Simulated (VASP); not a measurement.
Method: LDA (Ceperley-Alder, Perdew-Zunger), VASP's LDA PAW potentials (set 64) (plane waves; VASP).

A VASP calculation is set up with these files.

INCAR:
```
# general
SYSTEM   = Ga2O3
PREC     = Accurate
ENCUT    = 520
LREAL    = .FALSE.
LASPH    = .TRUE.

# electronic loop
EDIFF    = 1E-8
NELM     = 100
ALGO     = Normal
LMAXMIX  = 4

# smearing
ISMEAR   = 0
SIGMA    = 0.01

# ions
IBRION   = 8
NSW      = 1

# output
LWAVE    = .FALSE.
LCHARG   = .FALSE.

# other
LEPSILON = .TRUE.
```

KPOINTS:
```
K-points
0
G
7 7 7
0 0 0
```

### POSCAR
```
Ga2O3
1
    4.6132055685    -2.4605519553    -0.0106043873
    4.6132055685     2.4605519553    -0.0106043873
    3.3101457297    -0.0000000000     4.0471016566
Ga O
4 6
Direct
  0.8559516945   0.8559516945   0.8559516945
  0.3559516945   0.3559516945   0.3559516945
  0.1440483055   0.1440483055   0.1440483055
  0.6440483055   0.6440483055   0.6440483055
  0.4475081193   0.0524918807   0.7500000000
  0.0524918807   0.7500000000   0.4475081193
  0.5524918807   0.9475081193   0.2500000000
  0.2500000000   0.5524918807   0.9475081193
  0.9475081193   0.2500000000   0.5524918807
  0.7500000000   0.4475081193   0.0524918807
```

POTCAR, in this order: Ga_d O (LDA.64 set). Program: vasp_std.

The resulting files:

**OSZICAR**
```
...
RMM:   4    -0.847955100389E+00   -0.20663E-01   -0.18351E-02 19868   0.644E-01    0.500E-02
RMM:   5    -0.848077112760E+00   -0.12201E-03   -0.16210E-03 19166   0.190E-01    0.325E-02
RMM:   6    -0.849114340533E+00   -0.10372E-02   -0.20570E-04 20952   0.600E-02    0.541E-03
RMM:   7    -0.849054496251E+00    0.59844E-04   -0.37932E-05 21026   0.178E-02    0.256E-03
RMM:   8    -0.849158776279E+00   -0.10428E-03   -0.11698E-05 20995   0.740E-03    0.103E-03
RMM:   9    -0.849160785285E+00   -0.20090E-05   -0.35045E-06 20223   0.322E-03    0.271E-04
RMM:  10    -0.849167336642E+00   -0.65514E-05   -0.29727E-06 21699   0.173E-03    0.118E-04
RMM:  11    -0.849164333304E+00    0.30033E-05   -0.17118E-06 21162   0.120E-03    0.297E-05
RMM:  12    -0.849165298742E+00   -0.96544E-06   -0.15808E-06 21202   0.102E-03    0.104E-05
RMM:  13    -0.849165406439E+00   -0.10770E-06   -0.14972E-06 19103   0.963E-04    0.472E-06
 Linear response DOF=           4
 Linear response progress:
  Degree of freedom:   1/  4
       N       E                     dE             d eps       ncg     rms          rms(c)
RMM:   1    -0.170446491917E+00   -0.17045E+00    0.43076E-01 22487   0.696E+00
RMM:   2    -0.166918833807E+00    0.35277E-02   -0.61499E-02 34029   0.143E+00    0.761E-02
RMM:   3    -0.167134948327E+00   -0.21611E-03   -0.45955E-03 35166   0.356E-01    0.479E-02
RMM:   4    -0.166670271423E+00    0.46468E-03   -0.50263E-04 36791   0.124E-01    0.140E-02
RMM:   5    -0.166531890498E+00    0.13838E-03   -0.10692E-04 37209   0.451E-02    0.398E-03
RMM:   6    -0.166523007801E+00    0.88827E-05   -0.87033E-06 37425   0.169E-02    0.197E-03
RMM:   7    -0.166521834149E+00    0.11737E-05   -0.66267E-07 37723   0.695E-03    0.514E-04
RMM:   8    -0.166523485055E+00   -0.16509E-05   -0.87687E-06 37887   0.305E-03    0.207E-04
RMM:   9    -0.166523230272E+00    0.25478E-06   -0.12189E-06 37607   0.157E-03    0.101E-04
RMM:  10    -0.166523287439E+00   -0.57167E-07   -0.12467E-06 38124   0.903E-04    0.273E-05
RMM:  11    -0.166523201558E+00    0.85881E-07    0.26266E-07 38305   0.589E-04    0.182E-05
RMM:  12    -0.166523219878E+00   -0.18319E-07   -0.19412E-08 39413   0.459E-04    0.756E-06
RMM:  13    -0.166523237206E+00   -0.17328E-07    0.94605E-08 40626   0.394E-04    0.735E-06
RMM:  14    -0.166523207552E+00    0.29654E-07    0.42369E-07 43245   0.359E-04    0.254E-06
RMM:  15    -0.166523271538E+00   -0.63987E-07   -0.21965E-07 44090   0.338E-04    0.113E-06
RMM:  16    -0.166523285187E+00   -0.13649E-07   -0.30647E-07 45061   0.327E-04    0.136E-06
RMM:  17    -0.166523245289E+00    0.39898E-07    0.75133E-08 45994   0.320E-04    0.108E-06
RMM:  18    -0.166523244526E+00    0.76309E-09    0.10589E-07 46698   0.316E-04    0.399E-07
RMM:  19    -0.166523240406E+00    0.41203E-08    0.14108E-07 47028   0.313E-04    0.394E-07
RMM:  20    -0.166523238885E+00    0.15210E-08    0.20542E-07 47689   0.312E-04    0.167E-07
RMM:  21    -0.166523238939E+00   -0.53592E-10    0.20778E-07 47595   0.311E-04    0.122E-07
RMM:  22    -0.166523226809E+00    0.12130E-07    0.33701E-07 47984   0.310E-04    0.106E-07
RMM:  23    -0.166523227170E+00   -0.36180E-09    0.30326E-07 48245   0.310E-04    0.714E-08
 Linear response progress:
  Degree of freedom:   2/  4
       N       E                     dE             d eps       ncg     rms          rms(c)
RMM:   1    -0.373961709948E+00   -0.37396E+00    0.23503E-01 47460   0.266E+00
RMM:   2    -0.363200672443E+00    0.10761E-01   -0.16647E-02 31254   0.760E-01    0.127E-01
RMM:   3    -0.364475517935E+00   -0.12748E-02   -0.17401E-03 35357   0.225E-01    0.646E-02
RMM:   4    -0.365888035920E+00   -0.14125E-02   -0.53973E-04 34091   0.952E-02    0.140E-02
RMM:   5    -0.365991595166E+00   -0.10356E-03   -0.34743E-05 35283   0.243E-02    0.513E-03
RMM:   6    -0.365968737459E+00    0.22858E-04   -0.98594E-07 35823   0.776E-03    0.768E-04
RMM:   7    -0.365975002448E+00   -0.62650E-05    0.24365E-06 33779   0.236E-03    0.390E-04
RMM:   8    -0.365975251819E+00   -0.24937E-06    0.15015E-07 36510   0.101E-03    0.106E-04
RMM:   9    -0.365975430035E+00   -0.17822E-06   -0.12489E-07 35103   0.618E-04    0.302E-05
RMM:  10    -0.365974984187E+00    0.44585E-06   -0.14705E-07 38752   0.449E-04    0.133E-05
RMM:  11    -0.365975100456E+00   -0.11627E-06   -0.57595E-08 38597   0.391E-04    0.445E-06
RMM:  12    -0.365975081006E+00    0.19450E-07    0.92019E-08 41848   0.380E-04    0.112E-06
RMM:  13    -0.365975082341E+00   -0.13353E-08    0.40670E-08 42556   0.377E-04    0.633E-07
 Linear response progress:
  Degree of freedom:   3/  4
       N       E                     dE             d eps       ncg     rms          rms(c)
RMM:   1    -0.374573727650E+00   -0.37457E+00    0.28166E-01 27942   0.297E+00
RMM:   2    -0.361401413522E+00    0.13172E-01   -0.23503E-02 18313   0.926E-01    0.145E-01
RMM:   3    -0.362646918618E+00   -0.12455E-02   -0.25601E-03 20193   0.283E-01    0.715E-02
RMM:   4    -0.363825974001E+00   -0.11791E-02   -0.58347E-04 19913   0.109E-01    0.200E-02
RMM:   5    -0.364082131926E+00   -0.25616E-03   -0.61647E-05 20211   0.323E-02    0.939E-03
RMM:   6    -0.364076738618E+00    0.53933E-05   -0.77598E-06 19743   0.128E-02    0.150E-03
RMM:   7    -0.364097516734E+00   -0.20778E-04   -0.40581E-07 20895   0.444E-03    0.600E-04
RMM:   8    -0.364092121341E+00    0.53954E-05   -0.13886E-06 20839   0.147E-03    0.229E-04
RMM:   9    -0.364091307822E+00    0.81352E-06   -0.36931E-07 21165   0.734E-04    0.667E-05
RMM:  10    -0.364091298098E+00    0.97245E-08   -0.68280E-07 20762   0.535E-04    0.225E-05
RMM:  11    -0.364091463135E+00   -0.16504E-06   -0.15595E-07 22795   0.430E-04    0.719E-06
RMM:  12    -0.364091419780E+00    0.43355E-07    0.13458E-08 23706   0.397E-04    0.420E-06
RMM:  13    -0.364091429140E+00   -0.93596E-08    0.14239E-07 24267   0.391E-04    0.104E-06
RMM:  14    -0.364091436734E+00   -0.75945E-08    0.81158E-08 24900   0.389E-04    0.774E-07
 Linear response progress:
  Degree of freedom:   4/  4
       N       E                     dE             d eps       ncg     rms          rms(c)
RMM:   1    -0.377956607554E+00   -0.37796E+00    0.26797E-01 48222   0.313E+00
RMM:   2    -0.360828492070E+00    0.17128E-01   -0.28660E-02 31590   0.102E+00    0.149E-01
RMM:   3    -0.362069061169E+00   -0.12406E-02   -0.28947E-03 34264   0.311E-01    0.758E-02
RMM:   4    -0.363411453742E+00   -0.13424E-02   -0.80754E-04 34228   0.132E-01    0.161E-02
RMM:   5    -0.363495337129E+00   -0.83883E-04   -0.54985E-05 33661   0.373E-02    0.828E-03
RMM:   6    -0.363480331450E+00    0.15006E-04   -0.82521E-06 33612   0.154E-02    0.162E-03
RMM:   7    -0.363496053782E+00   -0.15722E-04   -0.57379E-06 35295   0.572E-03    0.631E-04
RMM:   8    -0.363492269457E+00    0.37843E-05    0.64899E-07 34591   0.204E-03    0.209E-04
RMM:   9    -0.363491755432E+00    0.51402E-06   -0.89939E-07 36768   0.905E-04    0.653E-05
RMM:  10    -0.363491907021E+00   -0.15159E-06   -0.44217E-07 37082   0.518E-04    0.238E-05
RMM:  11    -0.363492128594E+00   -0.22157E-06   -0.44800E-07 37587   0.398E-04    0.848E-06
RMM:  12    -0.363492082125E+00    0.46469E-07   -0.33146E-07 39658   0.361E-04    0.291E-06
RMM:  13    -0.363492067914E+00    0.14211E-07   -0.38951E-07 41226   0.350E-04    0.157E-06
RMM:  14    -0.363492067826E+00    0.87156E-10   -0.34558E-07 43200   0.347E-04    0.362E-07
RMM:  15    -0.363492068626E+00   -0.79948E-09   -0.37080E-07 44018   0.346E-04    0.138E-07
RMM:  16    -0.363492066670E+00    0.19557E-08   -0.32842E-07 44655   0.346E-04    0.835E-08
 Linear response finished
```

**OUTCAR**
```
------------------------ aborting loop because EDIFF is reached ----------------------------------------

 HEAD OF MICROSCOPIC STATIC DIELECTRIC TENSOR (INDEPENDENT PARTICLE, excluding Hartree and local field effects)
 ------------------------------------------------------
           4.197231     0.000000    -0.045812
          -0.000000     4.339892     0.000000
          -0.045812     0.000000     4.325179
 ------------------------------------------------------

 MACROSCOPIC STATIC DIELECTRIC TENSOR (including local field effects in DFT)
 ------------------------------------------------------
           4.076408    -0.000000    -0.042236
           0.000000     4.207933     0.000000
          -0.042236    -0.000000     4.194369
 ------------------------------------------------------

 PIEZOELECTRIC TENSOR (including local field effects)  for field in x, y, z        (e  Angst)
          XX          YY          ZZ          XY          YZ          ZX
  --------------------------------------------------------------------------------
  x     0.00000     0.00000     0.00000     0.00000     0.00000     0.00000
  y     0.00000     0.00000     0.00000     0.00000     0.00000     0.00000
  z     0.00000     0.00000     0.00000     0.00000     0.00000     0.00000

 PIEZOELECTRIC TENSOR (including local field effects)  for field in x, y, z        (C/m^2)
          XX          YY          ZZ          XY          YZ          ZX
  --------------------------------------------------------------------------------
  x     0.00000     0.00000     0.00000     0.00000     0.00000     0.00000
  y     0.00000     0.00000     0.00000     0.00000     0.00000     0.00000
  z     0.00000     0.00000     0.00000     0.00000     0.00000     0.00000

 BORN EFFECTIVE CHARGES (including local field effects) (in |e|, cummulative output)
 ---------------------------------------------------------------------------------
 ion    1
    1     3.18509     0.01210    -0.01941
    2    -0.01210     3.24553     0.03767
    3    -0.01941    -0.03767     3.23930
 ion    2
    1     3.18509    -0.01210    -0.01941
    2     0.01210     3.24553    -0.03767
    3    -0.01941     0.03767     3.23930
 ion    3
    1     3.18509     0.01210    -0.01941
    2    -0.01210     3.24553     0.03767
    3    -0.01941    -0.03767     3.23930
 ion    4
    1     3.18509    -0.01210    -0.01941
    2     0.01210     3.24553    -0.03767
    3    -0.01941     0.03767     3.23930
 ion    5
    1    -1.87343     0.00000    -0.43466
    2     0.00000    -2.27175     0.00000
    3    -0.27228     0.00000    -2.30144
 ion    6
    1    -2.24838    -0.37803     0.23674
    2    -0.24414    -2.10966    -0.17669
    3     0.15555    -0.21969    -2.08858
 ion    7
    1    -1.87343     0.00000    -0.43466
    2     0.00000    -2.27175     0.00000
    3    -0.27228     0.00000    -2.30144
 ion    8
    1    -2.24838     0.37803     0.23674
    2     0.24414    -2.10966     0.17669
    3     0.15555     0.21969    -2.08858
 ion    9
    1    -2.24838    -0.37803     0.23674
    2    -0.24414    -2.10966    -0.17669
    3     0.15555    -0.21969    -2.08858
 ion   10
    1    -2.24838     0.37803     0.23674
    2     0.24414    -2.10966     0.17669
    3     0.15555     0.21969    -2.08858

   1 f  =   21.781139 THz   136.854934 2PiTHz  726.540601 cm-1    90.079513 meV
             X         Y         Z           dx          dy          dz
     10.730687  0.000000  3.445970    -0.030879    0.000000   -0.009916
      4.462409  0.000000  1.433023     0.030879    0.000000    0.009916
      1.805870  0.000000  0.579923     0.030879   -0.000000    0.009916
      8.074148  0.000000  2.592869    -0.030879   -0.000000   -0.009916
      4.789212 -0.971958  3.030024    -0.208293   -0.000000   -0.350113
      5.183377  1.716255  1.802601    -0.331968   -0.233533    0.035006
      7.747345  0.971958  0.995869     0.208293    0.000000    0.350113
      6.838450  0.744297  3.826152     0.331968   -0.233533   -0.035006
      7.353180 -1.716255  2.223292     0.331968    0.233533   -0.035006
      5.698107 -0.744297  0.199741    -0.331968    0.233533    0.035006

   2 f  =   21.450100 THz   134.774952 2PiTHz  715.498313 cm-1    88.710445 meV
             X         Y         Z           dx          dy          dz
     10.730687  0.000000  3.445970    -0.018491    0.073480    0.057580
      4.462409  0.000000  1.433023     0.018491    0.073480   -0.057580
      1.805870  0.000000  0.579923     0.018491   -0.073480   -0.057580
      8.074148  0.000000  2.592869    -0.018491   -0.073480    0.057580
      4.789212 -0.971958  3.030024     0.182726   -0.000000    0.504869
      5.183377  1.716255  1.802601    -0.147138   -0.262586   -0.078750
      7.747345  0.971958  0.995869    -0.182726    0.000000   -0.504869
      6.838450  0.744297  3.826152     0.147138   -0.262586    0.078750
      7.353180 -1.716255  2.223292     0.147138    0.262586    0.078750
      5.698107 -0.744297  0.199741    -0.147138    0.262586   -0.078750

   3 f  =   21.450099 THz   134.774944 2PiTHz  715.498274 cm-1    88.710440 meV
             X         Y         Z           dx          dy          dz
     10.730687  0.000000  3.445970     0.022467    0.060477   -0.069961
      4.462409  0.000000  1.433023     0.022467   -0.060477   -0.069961
      1.805870  0.000000  0.579923    -0.022467   -0.060477    0.069961
      8.074148  0.000000  2.592869    -0.022467    0.060477    0.069961
      4.789212 -0.971958  3.030024    -0.000000   -0.181595   -0.000000
      5.183377  1.716255  1.802601     0.351021    0.273217   -0.163069
      7.747345  0.971958  0.995869     0.000000    0.181595    0.000000
      6.838450  0.744297  3.826152     0.351021   -0.273217   -0.163069
      7.353180 -1.716255  2.223292    -0.351021   -0.273217    0.163069
...
```
(Selected blocks of OUTCAR.)

File OUTCAR:
```
 val. band max:        4.7986253837   @ k =  -0.1429   0.1429   0.0000

 cond. band min:       8.1036955293   @ k =   0.0000   0.0000   0.0000


 Fermi energy:         4.8930496355

 k-point     1 :       0.0000    0.0000    0.0000
  band No.  band energies     occupation
      1     -14.4060      2.00000
      2     -12.1367      2.00000
      3     -12.1367      2.00000
      4     -12.0690      2.00000
      5     -12.0642      2.00000
      6     -12.0642      2.00000
      7      -7.8692      2.00000
      8      -7.8692      2.00000
      9      -7.7581      2.00000
     10      -7.7581      2.00000
     11      -7.6706      2.00000
     12      -7.6578      2.00000
     13      -7.5900      2.00000
     14      -7.5900      2.00000
     15      -7.5410      2.00000
     16      -7.5410      2.00000
     17      -7.4686      2.00000
     18      -7.4686      2.00000
     19      -7.3763      2.00000
     20      -7.3763      2.00000
     21      -7.3761      2.00000
     22      -7.3710      2.00000
     23      -7.0900      2.00000
     24      -7.0900      2.00000
     25      -6.3715      2.00000
     26      -6.3715      2.00000
     27      -2.7343      2.00000
     28      -2.1150      2.00000
     29      -0.8317      2.00000
     30      -0.8317      2.00000
     31       0.2307      2.00000
     32       0.6537      2.00000
     33       0.9299      2.00000
     34       0.9299      2.00000
     35       1.1861      2.00000
     36       3.7613      2.00000
     37       3.7613      2.00000
     38       4.2465      2.00000
     39       4.2465      2.00000
     40       4.4536      2.00000
     41       4.4786      2.00000
     42       4.4786      2.00000
     43       4.5113      2.00000
     44       4.5113      2.00000
     45       8.1037      0.00000
     46      11.7225      0.00000
     47      11.7695      0.00000
     48      13.8965      0.00000
     49      15.2932      0.00000
     50      15.2933      0.00000
     51      15.5527      0.00000
...
```

Tensors are in the Cartesian frame of the cell as typed.

The compound is Ga2O3 in the corundum structure, the metastable α form; monoclinic β is stable. This cell is one point of a volume scan, at 0.97 of the reference volume.
